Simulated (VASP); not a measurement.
All values below come from PBEsol GGA, VASP's PBE PAW potentials (set 64) (plane waves; VASP).

Gaps are without spin-orbit coupling.

Task: Order these relaxed crystals by band gap, smallest first: Zn3CdSe4, P-43m (215); AgI, P6_3mc (186); BN, P6_3/mmc (194); AlInSb2, R3m (160).

Result: AlInSb2, R3m (160) (0.42 eV), Zn3CdSe4, P-43m (215) (0.98 eV), AgI, P6_3mc (186) (1.23 eV), BN, P6_3/mmc (194) (4.19 eV)
